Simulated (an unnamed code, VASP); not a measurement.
**Cross-check of PtSe2 between VASP and the unnamed code**

Aim: how closely do two programs agree when they are given the same cell, functional and k mesh? Of the first pair: The structure shown is the start of the unnamed-code relaxation below; VASP solves that cell, so the two are compared at the walk's first step.

Program: the unnamed code. Level of theory: plane waves, with VASP 6.6.1 beside it; r2SCAN with D3(BJ). Results are calculated unless marked as measured.

### Step 1. Set-up

The structure is trigonal, space group P-3m1 (No. 164). Conventional cell: a = 3.670 Å, b = 3.670 Å, c = 5.080 Å, α = 90.00°, β = 90.00°, γ = 120.00°. Se has 3 Pt at 2.49 Å nearest. Nearest to Pt lie 6 Se at 2.49 Å. Farther neighbours and most contacts between anions are not listed.

### Step 2. The unnamed code: relaxation, r2SCAN with D3(BJ)

The unnamed code runs on its default PAW (the set named soft_2) files.

The two programs are compared at the cell with which this relaxation starts, whose forces are those of its first step.

Input file input.yaml:

```yaml
crystal:
  lattice:
    - [3.67, 0.0, 0.0]
    - [-1.835, 3.1783132319, 0.0]
    - [0.0, 0.0, 5.08]
  atoms:
    - { symbol: Se, position: [0.3333333333, 0.6666666667, 0.0] }
    - { symbol: Pt, position: [0.0, 0.0, 0.2559055118] }
    - { symbol: Se, position: [0.6666666667, 0.3333333333, 0.5118110236] }
kpoints:
  mp_grid: { grid: [8, 8, 6] }
scf:
  occupations: { method: fixed }
  max_iter: 120
hamiltonian:
  xc: r2scan
  dispersion: d3bj
output: {}
relax:
  f_tol: 0.01
  max_steps: 40
  cell: { fix: [a, b, angles] }
```

Run with:

```sh
$ dft run input.yaml --threads 4 --pin off --max-ram 10240MiB --backend cpu --events-out ev --progress --plain --runs-dir out
```

Numbers of over 12 decimals in the logs are rounded to 6 here.

Output:

```text
Warning: the engine holds no damping parameters fitted to this dispersion correction and functional, so the run takes those fitted to r2scan beside the three-body term, which d3bj leaves out (hamiltonian.dispersion, under Limitations)
Engine: dft, x86_64-unknown-linux-gnu
Pseudopotentials: kind: paw
Pseudopotential: Se, paw, valence charge 16, recommended cutoff 500 eV (meta_gga), Se.paw
Pseudopotential: Pt, paw, valence charge 18, recommended cutoff 500 eV (meta_gga), Pt.paw
Functional definition: r2SCAN
  parameter k0 = 0.174
  parameter k1 = 0.065
  parameter a1 = 4.9479
  exchange = r2scan_x(k0 = k0, k1 = k1, a1 = a1)
  correlation = r2scan_c
Crystal: 3 atoms, lattice volume = 59.255 Å³
Basis set: ecut = 500 eV, 1519 PW (Γ), exchange–correlation on 108×108×160 points (64 copies of the dense FFT grid, shifted against one another)
Bands: 30, of which v1, the nominal top of the filled ones, is band 25 counted from 1 (24 counted from 0)
Symmetry: 12 space group operations
Space group: P-3m1 (ITA 164), of the structure as read, at distance tolerance 3.9e-5 Å
k-points: 50 of 384
Non-local potential: Se, projectors of the file, l = 0: 2, l = 1: 2, l = 2: 3, l = 3: 1
Non-local potential: Pt, projectors of the file, l = 0: 3, l = 1: 2, l = 2: 2, l = 3: 1
PAW form: soft (Blöchl's): semilocal exchange-correlation on the pseudo side does not see the compensation charge
PAW frozen core: Se, regenerated for the run's functional (the file was generated under x = pbe(κ = 0.804, μ = 0.219515), c = pbe(β = 0.066725))
PAW frozen core: Pt, regenerated for the run's functional (the file was generated under x = pbe(κ = 0.804, μ = 0.219515), c = pbe(β = 0.066725))
PAW one-centre angular grid: Se, 590 points (default); XC on 160 Gauss nodes
PAW one-centre angular grid: Pt, 590 points (default); XC on 160 Gauss nodes
Initial density: superposition of atomic densities (neutral atoms: chi_scale 0, normalization atom), corrected by the library's trained network
Initial wavefunctions: pseudopotential atomic-orbital guess
Functional: x = r2scan, c = r2scan; τ floored in thin density (d = 2e-4 eV/Å³)
SCF iter   1: F=—  HF=-23494.945493 eV  |F-HF|=—  |Δ(HF+E_count)|=         —  Δρ=6.90e-3  dr2=1.20e-2  dr2_τ=5.83e-2  ethr=1.77e-3  ⟨swp⟩=4.2  Hψ=5011  notcnv=0  defer=150
preconditioner: auto → Resta (q_TF=auto, 2.652 Å⁻¹)  ε∞=5.3  [insulator: Δε(μ)=0.007 eV  Ē_g=10.957 eV  n_scr=22 (ndim 8)  ℏωp=22.6 eV  f_vac=0.029  ε∞_Penn≈5.3]
SCF iter   2: F=—  HF=-23494.982757 eV  |F-HF|=—  |Δ(HF+E_count)|=   3.73e-2  Δρ=4.45e-3  dr2=5.34e-3  dr2_τ=3.41e-4  ethr=2.41e-5  ⟨swp⟩=2.0  Hψ=3106  notcnv=0  defer=150
SCF iter   3: F=—  HF=-23494.983676 eV  |F-HF|=—  |Δ(HF+E_count)|=   9.19e-4  Δρ=1.14e-3  dr2=6.64e-4  dr2_τ=5.72e-5  ethr=1.07e-5  ⟨swp⟩=2.0  Hψ=1716  notcnv=0  defer=150
SCF iter   4: F=—  HF=-23494.983754 eV  |F-HF|=—  |Δ(HF+E_count)|=   7.75e-5  Δρ=3.03e-4  dr2=5.52e-5  dr2_τ=1.17e-5  ethr=1.33e-6  ⟨swp⟩=2.0  Hψ=2100  notcnv=0  defer=150
SCF iter   5: F=—  HF=-23494.983759 eV  |F-HF|=—  |Δ(HF+E_count)|=   5.60e-6  Δρ=1.64e-4  dr2=1.62e-5  dr2_τ=2.03e-6  ethr=1.10e-7  ⟨swp⟩=2.0  Hψ=1994  notcnv=0  defer=52
SCF iter   6: F=—  HF=-23494.983758 eV  |F-HF|=—  |Δ(HF+E_count)|=   8.74e-7  Δρ=3.08e-5  dr2=6.17e-7  dr2_τ=4.83e-8  ethr=3.25e-8  ⟨swp⟩=3.0  Hψ=2535  notcnv=0  defer=65
SCF iter   7: F=-23494.983759 eV  HF=-23494.983759 eV  |F-HF|=8.44e-9  |Δ(HF+E_count)|=   3.22e-7  Δρ=8.14e-6  dr2=3.40e-8  dr2_τ=2.37e-9  ethr=2.00e-10  ⟨swp⟩=4.2  Hψ=5461  notcnv=0
SCF 1 converged in 7 iterations: F = -23494.983759 eV  dr2 = 3.40e-8
  greatest PAW one-centre occupation: 1.000 electrons in one spin orbital (limit 2), on the Pt atom at site 1 (counted from 0), in its partial waves of l = 0
relax step   1: F+E_penalty+E_count = -23494.98375879 eV  Δ(F+E_penalty+E_count) = +0.000e0 eV  max|allowed force component| = 2.172e-1 eV/Å  Δτ_max = 0.0000 Å  P = +5.464 GPa  Ω = 59.255 Å³  fix = [a, b, alpha, beta, gamma]  reactions: a +6.395, b +6.395 GPa  (7 SCF iters, dr2 threshold 1.00e-7 eV, accepted)
[...]
relax step   3: F+E_penalty+E_count = -23495.01335235 eV  Δ(F+E_penalty+E_count) = -4.069e-3 eV  max|allowed force component| = 6.652e-2 eV/Å  Δτ_max = 0.0389 Å  P = +2.197 GPa  Ω = 63.287 Å³  energy of the carried Pulay correction = -6.002e-4 eV  fix = [a, b, alpha, beta, gamma]  reactions: a +3.049, b +3.049 GPa  (6 SCF iters, dr2 threshold 3.00e-7 eV, accepted)
[...]
relax step   4: F+E_penalty+E_count = -23495.01372629 eV  Δ(F+E_penalty+E_count) = -3.739e-4 eV  max|allowed force component| = 6.505e-3 eV/Å  Δτ_max = 0.0018 Å  P = +1.836 GPa  Ω = 63.430 Å³  energy of the carried Pulay correction = -6.208e-4 eV  fix = [a, b, alpha, beta, gamma]  reactions: a +2.713, b +2.713 GPa  (4 SCF iters, dr2 threshold 3.00e-7 eV, accepted)
[...]
relax step   5: F+E_penalty+E_count = -23495.01372983 eV  Δ(F+E_penalty+E_count) = -3.536e-6 eV  max|allowed force component| = 3.802e-4 eV/Å  Δτ_max = 0.0013 Å  P = +1.756 GPa  Ω = 63.532 Å³  energy of the carried Pulay correction = -6.354e-4 eV  fix = [a, b, alpha, beta, gamma]  reactions: a +2.634, b +2.634 GPa  (5 SCF iters, dr2 threshold 1.65e-8 eV, accepted)
[...]
relax step   6: F+E_penalty+E_count = -23495.01458485 eV  Δ(F+E_penalty+E_count) = -8.550e-4 eV  max|allowed force component| = 3.814e-4 eV/Å  Δτ_max = 0.0000 Å  P = +1.763 GPa  Ω = 63.532 Å³  fix = [a, b, alpha, beta, gamma]  reactions: a +2.635, b +2.635 GPa  stress off target by 1.77e-2 GPa on what of the cell is left free  SCF on the basis re-selected at this cell (its energy is not comparable with the rows above)  (7 SCF iters)
basis re-selected at this cell: Δ(F+E_penalty+E_count) = -8.550e-4 eV, ΔP = +0.006 GPa vs the last step (what re-selecting the basis moved, of the pressure what is left beyond the Pulay correction that the steps carried, after the strain that the cell walked since its last selection, with what the two solves' SCF thresholds leave and, on support functions, any second-order correction that the steps lacked; it is no m [...]
SCF converged after 7 iterations
Free energy (F): -23495.014585 eV
Harris-Foulkes:  -23495.014585 eV  (|F-HF|=2.18e-11)
Internal energy: -23495.014585 eV  (E = F + TS)
E sigma→0 (E₀):  -23495.014585 eV
Fermi energy:    12.242421 eV
--- Per-component energies (eV) ---
  E_band       = -1042.332958
  E_kinetic    = 875.464634
  E_local      = -7161.650384  (includes V_loc(G=0)·N_el)
  E_nonlocal   = -988.063413
  E_hartree    = 3318.059439
  E_xc         = -447.307495
  E_vxc        = -550.086323  (∫ρ·V_xc dr)
  E_paw        = -13330.924860  (= ΣΔE_a)
  E_vpaw       = 113.837883  (= ΣTr[D̂ρ^β])
  E_aug_tail   = -0.000266  (compensation charges beyond the density's cutoff)
  E_vtau       = 32.046133  (kinetic-family band-sum trace: ∫τ·v_τ [+ j·A + Jᵃ·Aᵃ] dr)
  E_ewald      = -5756.190131
  E_disp       = -0.641073  (pairwise vdW)
  E_core_change = -3.761035  (= ΣΔE_core)
  E_smearing   = -0.000000  (= −TS)
  E_closure    = -0.000000  (closes the sum)
  Σ components = -23495.014585   (vs F -23495.014585, Δ=0.00e0)
--- Forces (eV/Å), atoms counted from 1 ---
  atom   1  Se    -0.00000000     0.00000000     0.00038139
  atom   2  Pt     0.00000000    -0.00000000     0.00000000
  atom   3  Se     0.00000000    -0.00000000    -0.00038139
  max |Σ_I F_I| component: 1.16e-18 eV/Å
--- Stress (GPa, compression-positive) ---
        2.635308      -0.000000       0.000000
       -0.000000       2.635308      -0.000000
        0.000000      -0.000000       0.017720
  P = ⅓ Tr σ = 1.7628 GPa (17.628 kbar)
--- Relaxed structure (5 steps of the walk, 5 accepted, 1 SCFs on fresh bases) ---
  F+E_penalty+E_count = -23495.01458485 eV   max|allowed force component| = 3.814e-4 eV/Å   (the final SCF, on the basis selected at the relaxed cell)
  cell:  # Å, volume = 63.5317 Å³
    - [3.670000, 0, 0]
    - [-1.835000, 3.178313, 0]
    - [0, 0, 5.446632]
  atoms:
    - { symbol: Se, position: [0.333333, 0.666667, 0.011992] }
    - { symbol: Pt, position: [0, 0, 0.2559055118] }
    - { symbol: Se, position: [0.666667, 0.333333, 0.499819] }
```

Run time: 5 s. Hardware: 4 threads of AMD EPYC 9R45 (Zen 5), shared host; peak memory 0.63 GiB.

### Step 3. VASP: single point, r2SCAN with D3(BJ), start cell, pair 1

The same cell, functional and mesh now go to VASP, with its own data sets.

Lines of VASP's logs that name or quote its potential files are left out.

Input file INCAR:

```
SYSTEM = PtSe2
PREC = Accurate
ENCUT = 440
EDIFF = 1E-06
NELM = 120
ISMEAR = 0
SIGMA = 0.01
LREAL = .FALSE.
ALGO = Normal
METAGGA = R2SCAN
IVDW = 12
VDW_S6 = 1
VDW_S8 = 0.78981345
VDW_A1 = 0.49484001
VDW_A2 = 5.73083694
LASPH = .TRUE.
NBANDS = 17
LORBIT = 11
LWAVE = .FALSE.
LCHARG = .FALSE.
ISIF = 2
GGA_COMPAT = .FALSE.
EFERMI = MIDGAP
LMIXTAU = .TRUE.
KPAR = 2
```

Input file POSCAR:

```
PtSe2
1.0
    3.6700000000      0.0000000000      0.0000000000
   -1.8350000000      3.1783130000      0.0000000000
    0.0000000000      0.0000000000      5.0800000000
Se Pt
2 1
Direct
    0.3333333333      0.6666666667      0.0000000000
    0.6666666667      0.3333333333      0.5118110236
    0.0000000000      0.0000000000      0.2559055118
```

Input file KPOINTS:

```
Automatic mesh
0
Gamma
8 8 6
0 0 0
```

The projector-augmented-wave data sets are Se and Pt (PBE family, release 64).

Run with:

```sh
$ mpirun -np 2 vasp_std
```

Output:

```text
[banner, memory and clock lines left out]
running    2 mpi-ranks, on    1 nodes
 distrk:  each k-point on    1 cores,    2 groups
 distr:  one band on    1 cores,    1 groups

 POSCAR found type information on POSCAR SePt
 POSCAR found :  2 types and       3 ions
|                                                                             |
|               ----> ADVICE to this user running VASP <----                  |
|                                                                             |
|     You enforced a specific xc type in the INCAR file but a different       |
|     [... a line on the potential file left out ...]
|     I HOPE YOU KNOW WHAT YOU ARE DOING!                                     |
|                                                                             |

 LDA part: xc-table for (None), standard interpolation
 POSCAR, INCAR and KPOINTS ok, starting setup
 FFT: planning ... GRIDC
 FFT: planning ... GRID_SOFT
 FFT: planning ... GRID
 WAVECAR not read
 entering main loop
       N       E                     dE             d eps       ncg     rms          rms(c)
DAV:   1     0.270917878225E+02    0.27092E+02   -0.94900E+03  1700   0.103E+03
DAV:   2    -0.834400040930E+02   -0.11053E+03   -0.10785E+03  2164   0.206E+02
DAV:   3    -0.873749640111E+02   -0.39350E+01   -0.39153E+01  2045   0.410E+01
DAV:   4    -0.873994705312E+02   -0.24507E-01   -0.24500E-01  2201   0.348E+00
DAV:   5    -0.873997545059E+02   -0.28397E-03   -0.28397E-03  2105   0.353E-01    0.140E+01
DAV:   6    -0.821646484715E+02    0.52351E+01   -0.73707E+00  1780   0.263E+01    0.977E+00
DAV:   7    -0.813164020657E+02    0.84825E+00   -0.14271E+00  1710   0.120E+01    0.458E+00
DAV:   8    -0.813115274708E+02    0.48746E-02   -0.17773E-01  1873   0.298E+00    0.113E+00
DAV:   9    -0.813711015568E+02   -0.59574E-01   -0.71632E-02  1753   0.232E+00    0.203E-01
DAV:  10    -0.813749140136E+02   -0.38125E-02   -0.91782E-03  1907   0.723E-01    0.146E-01
DAV:  11    -0.813759131647E+02   -0.99915E-03   -0.13897E-03  1991   0.294E-01    0.978E-02
DAV:  12    -0.813757669174E+02    0.14625E-03   -0.77651E-04  1760   0.244E-01    0.370E-02
DAV:  13    -0.813761912328E+02   -0.42432E-03   -0.19529E-04  1747   0.143E-01    0.102E-02
DAV:  14    -0.813762084431E+02   -0.17210E-04   -0.32091E-05  1878   0.389E-02    0.893E-03
DAV:  15    -0.813762270647E+02   -0.18622E-04   -0.89936E-06  1781   0.307E-02    0.271E-03
DAV:  16    -0.813762269821E+02    0.82641E-07   -0.68899E-07  1010   0.849E-03
   1 F= -.82065896E+02 E0= -.82065863E+02  d E =-.676988E-04
```

From OUTCAR (step 3):

```text
ion  position               nearest neighbor table
   1  0.333  0.667  0.000-   3 2.49   3 2.49   3 2.49
   2  0.667  0.333  0.512-   3 2.49   3 2.49   3 2.49
   3  0.000  0.000  0.256-   1 2.49   2 2.49   2 2.49   1 2.49   2 2.49   1 2.49

  LATTYP: Found a hexagonal cell.
 ALAT       =     3.6700000000
 C/A-ratio  =     1.3841961853

 Subroutine GETGRP returns: Found 12 space group operations
 (whereof  6 operations were pure point group operations)

The static configuration has the point symmetry C_3v.
 The point group associated with its full space group is D_3d.

 Found     50 irreducible k-points:

   k-points           NKPTS =     50   k-points in BZ     NKDIM =     50   number of bands    NBANDS=     17

   dimension x,y,z NGX =    28 NGY =   28 NGZ =   36
   dimension x,y,z NGXF=    56 NGYF=   56 NGZF=   72

   ENCUT  =  440.0 eV  32.34 Ry    5.69 a.u.   6.28  6.28  8.69*2*pi/ulx,y,z

   NELECT =      22.0000    total number of electrons

 k-points in reciprocal lattice and weights: Automatic mesh
   0.00000000  0.00000000  0.00000000       0.003
   0.12500000 -0.00000000  0.00000000       0.016
   0.25000000 -0.00000000  0.00000000       0.016
   0.37500000  0.00000000  0.00000000       0.016
   0.50000000 -0.00000000  0.00000000       0.008
   0.12500000  0.12500000  0.00000000       0.016
   0.25000000  0.12500000  0.00000000       0.031
   0.37500000  0.12500000  0.00000000       0.031
   0.25000000  0.25000000  0.00000000       0.016
[...]
0.25000000  0.25000000  0.50000000       0.016
   0.37500000  0.25000000  0.50000000       0.016

 average (electrostatic) potential at core
       1 -56.9385       2 -56.9385       3 -74.0069

 E-fermi :   6.8477

 k-point     1 :       0.0000    0.0000    0.0000
  band No.  band energies     occupation
    ...
      6       2.3274      2.00000
      7       2.3274      2.00000
      8       3.7373      2.00000
      9       5.5664      2.00000
     10       5.5664      2.00000
     11       7.0932      0.00000
     12       8.1746      0.00000
     13       8.1746      0.00000
     14      10.7443      0.00000
     15      11.6590      0.00000
    ...

 k-point     2 :       0.1250   -0.0000    0.0000
  band No.  band energies     occupation
    ...
      7       2.2075      2.00000
      8       3.4360      2.00000
      9       4.9619      2.00000
     10       5.3787      2.00000
     11       6.4489      2.00000
     12       8.1592      0.00000
     13       8.2463      0.00000
     14      11.7959      0.00000
     15      12.5513      0.00000
     16      14.1087      0.00000
    ...

 k-point     3 :       0.2500   -0.0000    0.0000
  band No.  band energies     occupation
    ...
      7       2.0548      2.00000
      8       2.8972      2.00000
      9       4.3141      2.00000
     10       4.7507      2.00000
     11       5.2226      2.00000
     12       8.1980      0.00000
     13       8.5785      0.00000
     14      11.9674      0.00000
     15      13.7073      0.00000
     16      15.0054      0.00000
    ...

 Edisp (eV)   -0.68967

  Total       2.42857     2.42857     1.33212    -0.00000    -0.00000     0.00000
  in kB      65.66505    65.66504    36.01861    -0.00000    -0.00000     0.00000
  external pressure =       55.78 kB  Pullay stress =        0.00 kB

  energy-cutoff  :      440.00
  volume of cell :       59.26
      direct lattice vectors                 reciprocal lattice vectors
     3.670000000  0.000000000  0.000000000     0.272479564  0.157316161  0.000000000
    -1.835000000  3.178313000  0.000000000     0.000000000  0.314632322  0.000000000
     0.000000000  0.000000000  5.080000000     0.000000000  0.000000000  0.196850394

 POSITION                                       TOTAL-FORCE (eV/Angst)
 -----------------------------------------------------------------------------------
     -0.00000      2.11888      0.00000        -0.000000     -0.000000     -0.247167
      1.83500      1.05944      2.60000        -0.000000      0.000000      0.247167
      0.00000      0.00000      1.30000         0.000000      0.000000      0.000000
 -----------------------------------------------------------------------------------
    total drift:                               -0.000000      0.000000      0.000012

  FREE ENERGIE OF THE ION-ELECTRON SYSTEM (eV)
  ---------------------------------------------------
  free  energy   TOTEN  =       -82.0658964408 eV

  energy  without entropy=      -82.0658287421  energy(sigma->0) =      -82.06586259

 total charge
# of ion       s       p       d       tot
------------------------------------------
    1        1.484   2.303   0.072   3.859
    2        1.484   2.303   0.072   3.859
    3        0.690   0.741   8.022   9.454
--------------------------------------------------
tot          3.658   5.348   8.167  17.173

[... 3 further parts left out ...]
```

The k-mesh is coarse for a metal.

The run ends at a pressure of 5.58 GPa, with forces up to 0.25 eV/Å.

(Continued in part 2 of 2.)

[Lines on the potential files, build, host, timing and source positions are cut from VASP's logs without a mark.]

[Logs are printed without paths, hosts, clocks, repeated set-up lines and the standing remarks that a program may print on its own settings, such as how far it seeks lower states.]

[Hosts, paths, dates, database ids (printed as entryN), source tags and the programs' standing remarks are cut or masked in the printed files.]

[VASP runs that did not converge can be left out without a line of their own.]
